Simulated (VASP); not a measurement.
```
CELL_PARAMETERS angstrom
      4.69074     0.00000     0.00000
      0.00000     4.69074     0.00000
      0.00000     0.00000     4.69074
ATOMIC_POSITIONS crystal
  Ce 0.00000 0.00000 0.00000
  In 0.00000 0.50000 0.50000
  In 0.50000 0.00000 0.50000
  In 0.50000 0.50000 0.00000
```
Starting moments (μB, in the order of the record's atoms Ce In In In): 1.0 0.0 0.0 0.0.

These are PBEsol GGA, VASP's PBE PAW potentials (set 64) (plane waves; VASP 6.6.1) values and carry that method's errors. Run with 300 eV cut-off, 5×5×5 Γ-centred mesh, Fermi-Dirac smearing of 0.10 eV, potentials Ce In_d.

At this cut-off the stress carries a Pulay error, which pulls relaxed volumes low. Energy and stress use the plane-wave basis of the starting cell.

Task: The ions, cell shape and volume are relaxed. What does this cell relax into?

Result: 
```
CELL_PARAMETERS angstrom
      4.61516     0.00000     0.00000
      0.00000     4.61516     0.00000
      0.00000     0.00000     4.61516
ATOMIC_POSITIONS crystal
  Ce 0.00000 0.00000 0.00000
  In 0.00000 0.50000 0.50000
  In 0.50000 0.00000 0.50000
  In 0.50000 0.50000 0.00000
```
Space group Pm-3m (221), at a tolerance of 0.03 Å. The cell ends with 0.00 μB, on the sites 0.00 0.00 0.00 0.00 μB. Real CeIn3 is an antiferromagnet at low temperature, an order that a cell with one Ce can't hold. PBEsol without a U also makes the Ce 4f electron too delocalised, which favours a small volume and no moment.

Task: How do energy and volume change from the first to the last step?

Result: The energy (σ→0) changes by -11.2 meV/atom and the volume by -4.8 %, in 3 ionic steps.

| step | E(σ→0) (eV) | max force (eV/Å) | pressure (GPa) | volume (Å³) |
|---|---|---|---|---|
| 1 | -17.2710 | 0.000 | -2.92 | 103.21 |
| 2 | -17.3142 | 0.000 | 1.13 | 96.35 |
| 3 | -17.3158 | 0.000 | -0.05 | 98.30 |

The structure comes from a measured CeIn3 entry (Pm-3m) of the Crystallography Open Database, whose conditions weren't checked. This run relaxes it. Symmetry was kept, so distortions that lower it aren't found. The run is one of a series of settings (EDIFFG = -0.01, IBRION = 2, ISIF = 3, NSW = 50 against the base run), some of them coarse on purpose. VASP warned that the highest band is occupied, so more bands are needed.
